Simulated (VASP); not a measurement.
# TaSn (P1) in VASP: relaxation of cell and atoms with PBE

Aim: the relaxation of cell and atoms of TaSn with PBE.

Everything below comes from runs of VASP 6.6.1. Logs are shortened: lines on timing, memory, paths and dates and some standing lists are left out, and cuts for length are marked.

## Step 1: The crystal as given

The typed cell holds 12 atoms: a = 5.823 Å, b = 5.786 Å, c = 9.444 Å, α = 88.47°, β = 90.90°, γ = 120.85°.

The cell was built by a generator and needn't be a form met in nature.

## Step 2: Relaxation of cell and atoms, PBE

The input, INCAR:

```
ALGO = Fast
EDIFF = 1E-5
EDIFFG = -0.03
ENCUT = 520
GGA = PE
IBRION = 2
ISIF = 3
ISMEAR = 0
ISYM = 0
KPAR = 4
LASPH = T
LCHARG = F
LREAL = Auto
LWAVE = F
NELM = 80
NSW = 110
PREC = Normal
SIGMA = 0.15
```

The input, KPOINTS:

```
k-points
0
Gamma
  5 5 3
```

The input, POSCAR:

```
TaSn
1.0
    5.8225567400     -0.0318177400     -0.0447565300
   -2.9388333500      4.9831458800      0.0763753700
   -0.0746534800      0.1040000300      9.4434427100
Ta Sn
6 6
Direct
    0.4855831900      0.9957656900      0.9833359200
    0.5018926700      0.9595304300      0.4969181700
    0.5121294600      0.5007911000      0.0072712600
    0.5003711400      0.5115689800      0.5046264800
    0.0079877800      0.4845255800      0.9985716900
    0.9725766200      0.4672429200      0.4914590600
    0.3360171900      0.6791168500      0.2439678800
    0.3268719000      0.6523277800      0.7375948300
    0.6661028400      0.3235928300      0.2522236800
    0.6949667400      0.3275554800      0.7511614600
    0.0002722900      0.0071392100      0.9947466600
    0.9796688900      0.9984573100      0.4692665200
```

Potentials or basis: VASP PAW PBE potentials, release 64 (Ta_pv, Sn_d).

The run is started by

```bash
$ cat potpaw_PBE.64/Ta_pv/POTCAR potpaw_PBE.64/Sn_d/POTCAR > POTCAR
$ mpirun -np 4 vasp_std > vasp.out
```

OUTCAR:

```text
EDIFF = 1E-5
   EDIFFG = -0.03
   ENCUT = 520
   GGA = PE
   IBRION = 2
   ISIF = 3
   ISMEAR = 0
   ISYM = 0
   LASPH = T
   LREAL = Auto
   NELM = 80
   NSW = 110
   PREC = Normal

 ion  position               nearest neighbor table
   1  0.486  0.996  0.983-  10 2.73   5 2.84   3 2.86  11 2.86   7 2.89   5 2.91   8 2.91   3 2.95
                            11 2.96   9 3.05
   2  0.502  0.960  0.497-   4 2.59  12 2.69   8 2.71   7 2.79   6 2.81   9 2.90   6 2.94  10 3.05
                            12 3.17   4 3.20
   3  0.512  0.501  0.007-   9 2.82  11 2.85   1 2.86  11 2.89   5 2.89   7 2.90   5 2.94   1 2.95
                             8 3.03  10 3.05
   4  0.500  0.512  0.505-   2 2.59   8 2.74  12 2.78   6 2.89   7 2.94   6 2.95  10 2.98  12 2.98
                             9 3.01   2 3.20
   5  0.008  0.485  0.999-  11 2.74  10 2.81   1 2.84   7 2.84   3 2.89   1 2.91   8 2.94   3 2.94
                             9 2.95  11 3.05
   6  0.973  0.467  0.491-   9 2.73  12 2.75   2 2.81  10 2.82   4 2.89   8 2.92   2 2.94   4 2.95
                             7 2.96  12 3.05
   7  0.336  0.679  0.244-   2 2.79   5 2.84   1 2.89   3 2.90   4 2.94   6 2.96   9 3.20   9 3.35
                             9 3.46
   8  0.327  0.652  0.738-   2 2.71   4 2.74   1 2.91   6 2.92   5 2.94   3 3.03  10 3.16  10 3.36
                            10 3.50
   9  0.666  0.324  0.252-   6 2.73   3 2.82   2 2.90   5 2.95   4 3.01   1 3.05   7 3.20   7 3.35
                             7 3.46
  10  0.695  0.328  0.751-   1 2.73   5 2.81   6 2.82   4 2.98   3 3.05   2 3.05   8 3.16   8 3.36
                             8 3.50
  11  0.000  0.007  0.995-   5 2.74   3 2.85   1 2.86   3 2.89   1 2.96   5 3.05
  12  0.980  0.998  0.469-   2 2.69   6 2.75   4 2.78   4 2.98   6 3.05   2 3.17

IMPORTANT INFORMATION: All symmetrisations will be switched off!
NOSYMM: (Re-)initialisation of all symmetry stuff for point group C_1.

----------------------------------------------------------------------------------------

                                     Primitive cell

  volume of cell :     273.0661

  direct lattice vectors                    reciprocal lattice vectors
     5.822556740 -0.031817740 -0.044756530     0.172302995  0.101612764  0.000243056
    -2.938833350  4.983145880  0.076375370     0.001083307  0.201349185 -0.002208882
    -0.074653480  0.104000030  9.443442710     0.000807856 -0.001146858  0.105912601

  length of vectors
     5.822815685  5.785699397  9.444310423     0.200033835  0.201364215  0.105921891

  position of ions in fractional coordinates (direct lattice)
     0.485583190  0.995765690  0.983335920
     0.501892670  0.959530430  0.496918170
     0.512129460  0.500791100  0.007271260
     0.500371140  0.511568980  0.504626480
     0.007987780  0.484525580  0.998571690
     0.972576620  0.467242920  0.491459060
     0.336017190  0.679116850  0.243967880
     0.326871900  0.652327780  0.737594830
     0.666102840  0.323592830  0.252223680
     0.694966740  0.327555480  0.751161460
     0.000272290  0.007139210  0.994746660
     0.979668890  0.998457310  0.469266520

  ion indices of the primitive-cell ions
   primitive index   ion index
                 1           1
                 2           2
                 3           3
                 4           4
                 5           5
                 6           6
                 7           7
                 8           8
                 9           9
                10          10
                11          11
                12          12

----------------------------------------------------------------------------------------

 KPOINTS: k-points

Automatic generation of k-mesh.
 Grid dimensions read from file:
 generate k-points for:    5    5    3

 Generating k-lattice:

  Cartesian coordinates                     Fractional coordinates (reciprocal lattice)
     0.034460599  0.020322553  0.000048611     0.200000000 -0.000000000 -0.000000000
     0.000216661  0.040269837 -0.000441776    -0.000000000  0.200000000  0.000000000
     0.000269285 -0.000382286  0.035304200     0.000000000  0.000000000  0.333333333

  Length of vectors
     0.040006767  0.040272843  0.035307297

  Shift w.r.t. Gamma in fractional coordinates (k-lattice)
     0.000000000  0.000000000  0.000000000

 Subroutine IBZKPT returns following result:
 ===========================================

 Found     38 irreducible k-points:

 Following reciprocal coordinates:
            Coordinates               Weight
  0.000000  0.000000  0.000000      1.000000
  0.200000 -0.000000 -0.000000      2.000000
  0.400000  0.000000  0.000000      2.000000
  0.000000  0.200000  0.000000      2.000000
  0.200000  0.200000 -0.000000      2.000000
  0.400000  0.200000  0.000000      2.000000
[... 16 lines left out ...]
 -0.200000  0.200000  0.333333      2.000000
  0.000000  0.400000  0.333333      2.000000
 [... further k-points ...]
   k-points           NKPTS =     38   k-points in BZ     NKDIM =     38   number of bands    NBANDS=     90
   number of dos      NEDOS =    301   number of ions     NIONS =     12
   total plane-waves  NPLWV =  55296
   dimension x,y,z NGX =    32 NGY =   32 NGZ =   54
   dimension x,y,z NGXF=    64 NGYF=   64 NGZF=  108
   ions per type =               6   6
   NGX,Y,Z   is equivalent  to a cutoff of   9.14,  9.19,  9.51 a.u.
   NGXF,Y,Z  is equivalent  to a cutoff of  18.27, 18.39, 19.01 a.u.
 SYSTEM =  unknown system
   PREC   = normal    normal or accurate (medium, high low for compatibility)
   ISTART =      0    job   : 0-new  1-cont  2-samecut
   ICHARG =      2    charge: 1-file 2-atom 10-const
   ISPIN  =      1    spin polarized calculation?
   LNONCOLLINEAR =      F non collinear calculations
   LSORBIT =      F    spin-orbit coupling
   LASPH  =      T    aspherical Exc in radial PAW
   ENCUT  =  520.0 eV  38.22 Ry    6.18 a.u.  10.83 10.76 17.56*2*pi/ulx,y,z
   NELM   =     80;   NELMIN=  2; NELMDL= -5     # of ELM steps
   EDIFF  = 0.1E-04   stopping-criterion for ELM
   LREAL  =      T    real-space projection
   EDIFFG = -.3E-01   stopping-criterion for IOM
   NSW    =    110    number of steps for IOM
   IBRION =      2    ionic relax: 0-MD 1-quasi-New 2-CG
   NFREE  =      1    steps in history (QN), initial steepest desc. (CG)
   ISIF   =      3    stress and relaxation
   ISYM   =      0    0-nonsym 1-usesym 2-fastsym
   POTIM  = 0.5000    time-step for ionic-motion
   TEBEG  =    0.0;   TEEND  =   0.0 temperature during run
   PSTRESS=    0.0 pullay stress
   NELECT =     150.0000    total number of electrons
   NUPDOWN=      -1.0000    fix difference up-down
   EMIN   =  10.00;   EMAX   =-10.00  energy-range for DOS
   EFERMI =   0.00;   METHOD = LEGACY
   ISMEAR =     0;   SIGMA  =   0.15  broadening in eV -4-tet -1-fermi 0-gaus
   EFERMI_NEDOS =   21; number of points for ismear=-14 and -15
   IALGO  =     68    algorithm
   IMIX   =      4    mixing-type and parameters
     AMIX     =   0.40;   BMIX     =  1.00
     AMIX_MAG =   1.60;   BMIX_MAG =  1.00
  volume/ion in A,a.u.               =      22.76       153.56
  Fermi-wavevector in a.u.,A,eV,Ry     =   1.340755  2.533659 24.458146  1.797623
  Thomas-Fermi vector in A             =   2.469042
   LORBIT       =      0    0 simple, 1 ext, 2 COOP (PROOUT), +10 PAW based schemes
   GGA     = PE    functional components
   LHFCALC =     F    Hartree Fock is set to
   AEXX    =    0.0000 exact exchange contribution
   IVDW    =     0    specifies the selected vdW correction
   LEPSILON=     F    determine dielectric tensor
   LRPA    =     F    only Hartree local field effects (RPA)
 conjugate gradient relaxation of ions
 non-spin polarized calculation
 RMM-DIIS sequential band-by-band and
 Gauss-broadening in eV      SIGMA  =   0.15
  energy-cutoff  :      520.00
  volume of cell :      273.07
 maximum number of plane-waves:      7381
   NGX = 21   NGY = 21   NGZ = 35

--------------------------------------- Ionic step        1  -------------------------------------------

 number of electron     150.0000002 magnetization

 Free energy of the ion-electron system (eV)
  ---------------------------------------------------
  ext. energy  EPLUGINS =         0.00000000
  ---------------------------------------------------
  free energy    TOTEN  =       -91.79839354 eV

  energy without entropy =      -91.72217072  energy(sigma->0) =      -91.76028213

------------------------ aborting loop because EDIFF is reached ----------------------------------------

  FORCE on cell =-STRESS in cart. coord.  units (eV):
  Direction    XX          YY          ZZ          XY          YZ          ZX
  --------------------------------------------------------------------------------------
  -------------------------------------------------------------------------------------
  Total        5.8352500     11.0282905     13.3455816      0.9255911     -2.7193656      0.8858427
  in kB       34.2375149     64.7069555     78.3033379      5.4307767    -15.9554983      5.1975585
  external PRESSURE =      59.0826028 kB  Pullay stress =       0.0000000 kB
[... 119 lines left out ...]
  FREE ENERGIE OF THE ION-ELECTRON SYSTEM (eV)
  ---------------------------------------------------
  free  energy   TOTEN  =       -92.7955902902 eV

  energy  without entropy=      -92.7126155079  energy(sigma->0) =      -92.75410290

[... ionic steps 4 to 18 ...]

--------------------------------------- Ionic step       19  -------------------------------------------

 number of electron     149.9999904 magnetization

------------------------ aborting loop because EDIFF is reached ----------------------------------------

  FORCE on cell =-STRESS in cart. coord.  units (eV):
  Direction    XX          YY          ZZ          XY          YZ          ZX
  --------------------------------------------------------------------------------------
  -------------------------------------------------------------------------------------
  Total       -0.4183256     -0.4113213     -0.3540917      0.0062135     -0.0176318     -0.0326980
  in kB       -2.3836627     -2.3437514     -2.0176513      0.0354051     -0.1004677     -0.1863164
  external PRESSURE =      -2.2483552 kB  Pullay stress =       0.0000000 kB
[... 77 lines left out ...]
  energy  without entropy=      -93.3391280445  energy(sigma->0) =      -93.37916277

--------------------------------------- Ionic step       21  -------------------------------------------

 number of electron     149.9999901 magnetization

 Free energy of the ion-electron system (eV)
  ---------------------------------------------------
  ext. energy  EPLUGINS =         0.00000000
  ---------------------------------------------------
  free energy    TOTEN  =       -93.41939664 eV

  energy without entropy =      -93.33927027  energy(sigma->0) =      -93.37933345

 E-fermi :   6.5694     XC(G=0): -10.9287

 val. band max:        6.5640034297   @ k =   0.4000   0.2000   0.0000
 cond. band min:       6.5894746448   @ k =  -0.4000   0.4000   0.0000
 fundamental gap:      0.0254712152
 Fermi energy:         6.5693723162

 k-point     1 :       0.0000    0.0000    0.0000
  band No.  band energies     occupation
      1     -28.1361      2.00000
      2     -28.1323      2.00000
      3     -27.9528      2.00000
      4     -27.9455      2.00000
      5     -27.8914      2.00000
      6     -27.8906      2.00000
[... 2149 lines left out ...]
     86       9.1673      0.00000
     87       9.3390      0.00000

 [... further k-points ...]

 [bands above 87 left out]

------------------------ aborting loop because EDIFF is reached ----------------------------------------

  FORCE on cell =-STRESS in cart. coord.  units (eV):
  Direction    XX          YY          ZZ          XY          YZ          ZX
  --------------------------------------------------------------------------------------
  -------------------------------------------------------------------------------------
  Total       -0.0896092     -0.0637280     -0.0320677      0.0217131     -0.0173161     -0.0345218
  in kB       -0.5110705     -0.3634617     -0.1828923      0.1238370     -0.0987595     -0.1968893
  external PRESSURE =      -0.3524748 kB  Pullay stress =       0.0000000 kB
[... 27 lines left out ...]
  FREE ENERGIE OF THE ION-ELECTRON SYSTEM (eV)
  ---------------------------------------------------
  free  energy   TOTEN  =       -93.4193966370 eV

  energy  without entropy=      -93.3392702676  energy(sigma->0) =      -93.37933345

 reached required accuracy - stopping structural energy minimisation
```

It took 15 min on 4 MPI ranks of Intel Xeon 6975P-C (Granite Rapids), shared host; peak memory 0.64 GiB.

What came out:

* Free energy: -93.4194 eV
* Relaxed volume: 23.41 Å³/atom
* Relaxed cell: a = 5.795 Å, b = 5.797 Å, c = 9.659 Å, α = 89.97°, β = 90.00°, γ = 120.02°
* Space group after relaxing (to 0.05 Å): P6/mmm (No. 191)
* Energy gained by relaxing: 135.1 meV/atom
* Ionic steps: 21
* Pressure after relaxing: 0.0 GPa
* Largest force after relaxing: 0.017 eV/Å
* Band gap on the k mesh: none (metal or under the smearing width)

Forces on the atoms (eV/Å):
```
Ta   0.015 -0.002  0.004
Ta   0.013  0.001  0.001
Ta  -0.007 -0.011 -0.001
Ta   0.004  0.016  0.004
Ta   0.003 -0.014  0.001
Ta   0.002 -0.005 -0.001
Sn   0.004 -0.003  0.004
Sn  -0.008  0.007 -0.003
Sn   0.009 -0.003 -0.008
Sn  -0.007  0.004 -0.002
Sn  -0.014  0.007 -0.002
Sn  -0.015  0.001  0.004
```

The path:
| step | energy change (eV) | largest force (eV/Å) | pressure (GPa) | volume (Å³) |
| --- | --- | --- | --- | --- |
| 1 | 0.0000 | 3.2489 | 5.91 | 273.07 |
| 2 | -0.5902 | 0.8023 | -8.85 | 307.48 |
| 3 | -0.9972 | 1.1734 | -4.19 | 292.76 |
| 4 | -1.4333 | 0.8395 | 1.31 | 278.50 |
| 5 | -1.4475 | 0.7344 | 0.37 | 280.50 |
| 6 | -1.5307 | 0.5751 | 0.07 | 280.79 |
| 7 | -1.5615 | 0.4452 | -0.16 | 281.06 |
| 8 | -1.5941 | 0.3036 | 0.30 | 280.14 |
| 9 | -1.5995 | 0.3008 | 0.52 | 279.68 |
| 10 | -1.6067 | 0.1951 | -0.85 | 282.82 |
| 11 | -1.6081 | 0.2192 | -0.43 | 281.89 |
| 12 | -1.6179 | 0.0926 | -0.14 | 281.15 |
| 13 | -1.6191 | 0.0861 | -0.19 | 280.85 |
| 14 | -1.6182 | 0.0353 | 0.61 | 279.49 |
| 15 | -1.6196 | 0.0641 | 0.20 | 280.32 |
| 16 | -1.6206 | 0.0500 | 0.05 | 280.64 |
| 17 | -1.6206 | 0.0473 | 0.06 | 280.61 |
| 18 | -1.6206 | 0.0461 | 0.11 | 280.62 |
| 19 | -1.6207 | 0.0163 | -0.22 | 281.18 |
| 20 | -1.6208 | 0.0378 | -0.07 | 280.95 |
| 21 | -1.6210 | 0.0175 | -0.04 | 280.92 |

Final structure:
```cif
data_structure
_symmetry_space_group_name_H-M 'P 1'
_symmetry_Int_Tables_number 1
_cell_length_a 5.7946
_cell_length_b 5.7967
_cell_length_c 9.6590
_cell_angle_alpha 89.970
_cell_angle_beta 90.002
_cell_angle_gamma 120.018
_cell_volume 280.92
loop_
_atom_site_label
_atom_site_type_symbol
_atom_site_fract_x
_atom_site_fract_y
_atom_site_fract_z
_atom_site_occupancy
Ta1 Ta 0.49906 0.99287 0.99427 1
Ta2 Ta 0.49802 0.99158 0.49428 1
Ta3 Ta 0.49953 0.49326 0.99435 1
Ta4 Ta 0.49803 0.49124 0.49424 1
Ta5 Ta 0.99914 0.49324 0.99430 1
Ta6 Ta 0.99834 0.49162 0.49426 1
Sn1 Sn 0.33234 0.65966 0.24420 1
Sn2 Sn 0.33302 0.65841 0.74424 1
Sn3 Sn 0.66455 0.32574 0.24431 1
Sn4 Sn 0.66511 0.32493 0.74430 1
Sn5 Sn 0.99946 0.99359 0.99477 1
Sn6 Sn 0.99785 0.99146 0.49362 1
```

Spin-orbit coupling is left out, which matters for the levels of Ta.
